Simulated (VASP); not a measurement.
# Hf2CO2 in VASP: single point with PBEsol+D3(BJ)

Aim: the single point of Hf2CO2 with PBEsol+D3(BJ).

All numbers are computed with VASP 6.6.1; they aren't measurements. Logs are shortened: lines on timing, memory, paths and dates and some standing lists are left out, and cuts for length are marked.

**1. The cell of the first run**

The cell holds a slab with vacuum, 5 atoms: a = 3.235 Å, b = 3.235 Å, c = 26.140 Å, α = 90.00°, β = 90.00°, γ = 120.00°.

**2. Single point, PBEsol+D3(BJ)**

Contents of INCAR:

```
ALGO = Normal
DIPOL = 0.5 0.5 0.618
EDIFF = 1E-6
ENCUT = 520
GGA = PS
GGA_COMPAT = False
IDIPOL = 3
ISIF = 2
ISMEAR = 0
IVDW = 12
LASPH = True
LCHARG = False
LDIPOL = True
LREAL = False
LWAVE = False
NBANDS = 26
NELM = 120
NELMDL = -8
PREC = Accurate
SIGMA = 0.04
```

Contents of KPOINTS:

```
k-points
0
Gamma
  12 12 1
```

Contents of POSCAR:

```
Hf2CO2
1.0
    3.2353893611      0.0000000000      0.0000000000
   -1.6176946805      2.8019293779      0.0000000000
    0.0000000000      0.0000000000     26.1400000000
O Hf C
2 2 1
Direct
    0.0000000000      0.0000000000      0.5308514887
    0.3333333333      0.6666666667      0.7061043539
    0.3333333333      0.6666666667      0.5661436406
    0.0000000000      0.0000000000      0.6704904367
    0.6666666667      0.3333333333      0.6183013158
```

Potentials or basis: VASP PAW PBE potentials, release 64 (O, Hf_pv, C).

Run with:

```
$ cat potpaw_PBE.64/O/POTCAR potpaw_PBE.64/Hf_pv/POTCAR potpaw_PBE.64/C/POTCAR > POTCAR
$ mpirun -np 1 vasp_std > vasp.out
```

OUTCAR:

```text
EDIFF = 1E-6
   ENCUT = 520
   GGA = PS
   ISIF = 2
   ISMEAR = 0
   IVDW = 12
   LASPH = True
   LREAL = False
   NELM = 120
   NELMDL = -8
   PREC = Accurate
 IVDW          = 12

 ion  position               nearest neighbor table
   1  0.000  0.000  0.531-   3 2.08   3 2.08   3 2.08
   2  0.333  0.667  0.706-   4 2.09   4 2.09   4 2.09
   3  0.333  0.667  0.566-   1 2.08   1 2.08   1 2.08   5 2.31   5 2.31   5 2.31   4 3.31   4 3.31
                             4 3.31
   4  0.000  0.000  0.670-   2 2.09   2 2.09   2 2.09   5 2.31   5 2.31   5 2.31   3 3.31   3 3.31
                             3 3.31
   5  0.667  0.333  0.618-   3 2.31   3 2.31   3 2.31   4 2.31   4 2.31   4 2.31

  LATTYP: Found a hexagonal cell.
 ALAT       =     3.2353893611
 C/A-ratio  =     8.0793985151

  Lattice vectors:

 A1 = (   3.2353893611,   0.0000000000,   0.0000000000)
 A2 = (  -1.6176946805,   2.8019293779,   0.0000000000)
 A3 = (   0.0000000000,   0.0000000000,  26.1400000000)

Analysis of symmetry for initial positions (statically):
=====================================================================
 Subroutine PRICEL returns:
 Original cell was already a primitive cell.

 Routine SETGRP: Setting up the symmetry group for a
 hexagonal supercell.

 Subroutine GETGRP returns: Found  6 space group operations
 (whereof  6 operations were pure point group operations)
 out of a pool of 24 trial point group operations.

The static configuration has the point symmetry C_3v.

Analysis of symmetry for dynamics (positions and initial velocities):
=====================================================================
 Subroutine PRICEL returns:
 Original cell was already a primitive cell.

 Routine SETGRP: Setting up the symmetry group for a
 hexagonal supercell.

 Subroutine GETGRP returns: Found  6 space group operations
 (whereof  6 operations were pure point group operations)
 out of a pool of 24 trial point group operations.

The dynamic configuration has the point symmetry C_3v.

 Subroutine INISYM returns: Found  6 space group operations
 (whereof  6 operations are pure point group operations),
 and found     1 'primitive' translations

----------------------------------------------------------------------------------------

                                     Primitive cell

  volume of cell :     236.9678

  direct lattice vectors                    reciprocal lattice vectors
     3.235389361  0.000000000  0.000000000     0.309081810  0.178448466  0.000000000
    -1.617694681  2.801929378  0.000000000     0.000000000  0.356896932  0.000000000
     0.000000000  0.000000000 26.140000000     0.000000000  0.000000000  0.038255547
[... 96 lines left out ...]
   NUPDOWN=      -1.0000    fix difference up-down
   EMIN   =  10.00;   EMAX   =-10.00  energy-range for DOS
   EFERMI =   0.00;   METHOD = LEGACY
   ISMEAR =     0;   SIGMA  =   0.04  broadening in eV -4-tet -1-fermi 0-gaus
   EFERMI_NEDOS =   21; number of points for ismear=-14 and -15
   IALGO  =     38    algorithm
   IMIX   =      4    mixing-type and parameters
     AMIX     =   0.40;   BMIX     =  1.00
     AMIX_MAG =   1.60;   BMIX_MAG =  1.00
  volume/ion in A,a.u.               =      47.39       319.83
  Fermi-wavevector in a.u.,A,eV,Ry     =   0.873533  1.650738 10.382056  0.763060
  Thomas-Fermi vector in A             =   1.992937
   LORBIT       =      0    0 simple, 1 ext, 2 COOP (PROOUT), +10 PAW based schemes
   GGA     = PS    functional components
   LHFCALC =     F    Hartree Fock is set to
   AEXX    =    0.0000 exact exchange contribution
   IVDW    =    12    specifies the selected vdW correction
   LEPSILON=     F    determine dielectric tensor
   LRPA    =     F    only Hartree local field effects (RPA)
 non-spin polarized calculation
 Gauss-broadening in eV      SIGMA  =   0.04
  energy-cutoff  :      520.00
  volume of cell :      236.97
 maximum number of plane-waves:      6462
   NGX = 13   NGY = 13   NGZ = 97

 dipolmoment           0.000000      0.000000     -0.000001 electrons x Angstroem

 number of electron      36.0000005 magnetization

 dipolmoment           0.000000      0.000000      0.003339 electrons x Angstroem

 Free energy of the ion-electron system (eV)
  ---------------------------------------------------
  ext. energy  EPLUGINS =         0.00000000
  ---------------------------------------------------
  free energy    TOTEN  =       -52.97157259 eV

  energy without entropy =      -52.97157259  energy(sigma->0) =      -52.97157259

 E-fermi :  -2.5606     XC(G=0):  -3.4307

 val. band max:       -2.7603217678   @ k =   0.0000   0.0000   0.0000
 cond. band min:      -1.7999338804   @ k =   0.5000   0.0000   0.0000
 fundamental gap:      0.9603878873
 Fermi energy:        -2.5606066952

 k-point     1 :       0.0000    0.0000    0.0000
  band No.  band energies     occupation
      1     -33.3894      2.00000
      2     -33.0747      2.00000
      3     -32.8508      2.00000
      4     -32.8508      2.00000
      5     -32.8203      2.00000
      6     -32.8203      2.00000
[... 540 lines left out ...]
     25       4.8560      0.00000
     26       4.8578      0.00000

------------------------ aborting loop because EDIFF is reached ----------------------------------------

 vacuum level on the upper side and lower side of the slab       (xc-potential included)         0.024        -0.041

 Edisp (eV)   -0.83081

 E8    (eV) :    -0.5875

  FORCE on cell =-STRESS in cart. coord.  units (eV):
  Direction    XX          YY          ZZ          XY          YZ          ZX
  --------------------------------------------------------------------------------------
  -------------------------------------------------------------------------------------
  Total      -0.99074    -0.99074    -0.31743    -0.00000     0.00000     0.00000
  in kB      -6.69857    -6.69857    -2.14619    -0.00000     0.00000     0.00000
  external pressure =       -5.18 kB  Pullay stress =        0.00 kB

 VOLUME and BASIS-vectors are now :
 -----------------------------------------------------------------------------
  energy-cutoff  :      520.00
  volume of cell :      236.97
      direct lattice vectors                 reciprocal lattice vectors
     3.235389361  0.000000000  0.000000000     0.309081810  0.178448466  0.000000000
    -1.617694681  2.801929378  0.000000000     0.000000000  0.356896932  0.000000000
     0.000000000  0.000000000 26.140000000     0.000000000  0.000000000  0.038255547

 POSITION                                       TOTAL-FORCE (eV/Angst)
 -----------------------------------------------------------------------------------
      0.00000      0.00000     13.87646        -0.000000      0.000000      0.049992
     -0.00000      1.86795     18.45757         0.000000     -0.000000     -0.176012
     -0.00000      1.86795     14.79899         0.000000     -0.000000     -0.042006
      0.00000      0.00000     17.52662        -0.000000      0.000000      0.147443
      1.61769      0.93398     16.16240         0.000000     -0.000000      0.020584
 -----------------------------------------------------------------------------------
    total drift:                                0.000000     -0.000000     -0.000279

  FREE ENERGIE OF THE ION-ELECTRON SYSTEM (eV)
  ---------------------------------------------------
  free  energy   TOTEN  =       -53.8023844400 eV

  energy  without entropy=      -53.8023844400  energy(sigma->0) =      -53.80238444

 vacuum level on the upper side and lower side of the slab         2.603         2.536
```

OSZICAR:

```text
N       E                     dE             d eps       ncg     rms          rms(c)
DAV:   1     0.238622971933E+03    0.23862E+03   -0.18011E+04  1172   0.112E+03
DAV:   2    -0.335817244011E+02   -0.27220E+03   -0.26556E+03  1334   0.278E+02
DAV:   3    -0.607352199874E+02   -0.27153E+02   -0.26941E+02  1184   0.810E+01
[... 20 lines left out ...]
DAV:  24    -0.529715594689E+02   -0.39874E-04   -0.17356E-06  1028   0.363E-03    0.350E-03
DAV:  25    -0.529715660348E+02   -0.65660E-05   -0.12052E-07  1014   0.124E-03    0.233E-03
DAV:  26    -0.529715699664E+02   -0.39316E-05   -0.80237E-08   864   0.993E-04    0.687E-04
DAV:  27    -0.529715719767E+02   -0.20103E-05   -0.75426E-08   898   0.716E-04    0.294E-04
DAV:  28    -0.529715725908E+02   -0.61406E-06   -0.15759E-08   866   0.426E-04
   1 F= -.53802384E+02 E0= -.53802384E+02  d E =-.467413E-14
```

stdout:

```text
POSCAR found type information on POSCAR O HfC
 POSCAR found :  3 types and       5 ions
 scaLAPACK will be used
 -----------------------------------------------------------------------------
|                                                                             |
|                                                                             |
|     You enforced a specific xc type in the INCAR file but a different       |
|     I HOPE YOU KNOW WHAT YOU ARE DOING!                                     |
|                                                                             |
 -----------------------------------------------------------------------------

 LDA part: xc-table for (Slater+PW92), standard interpolation
 POSCAR, INCAR and KPOINTS ok, starting setup
 FFT: planning ... GRIDC
 FFT: planning ... GRID_SOFT
 FFT: planning ... GRID
 WAVECAR not read
 entering main loop
```

Run time: 3.3 min. Hardware: 1 thread of Intel Xeon 8481C, shared host; peak memory 0.4 GiB.

What came out:

```yaml
Free_energy: -53.8024 eV
Largest_force: 0.176 eV/Å
Band_gap_on_the_k_mesh: 0.96 eV (least direct gap 2.11 eV)
Dispersion_energy_per_atom: -0.166 eV
```

Forces in eV/Å, atoms in the order of the input:
```
O    0.000  0.000  0.050
O    0.000  0.000 -0.176
Hf   0.000  0.000 -0.042
Hf   0.000  0.000  0.147
C    0.000  0.000  0.021
```

Caveat: the PAW data sets were made with another functional, which shifts forces and pressure a little; spin-orbit coupling is left out, which moves the levels of the heavy elements.
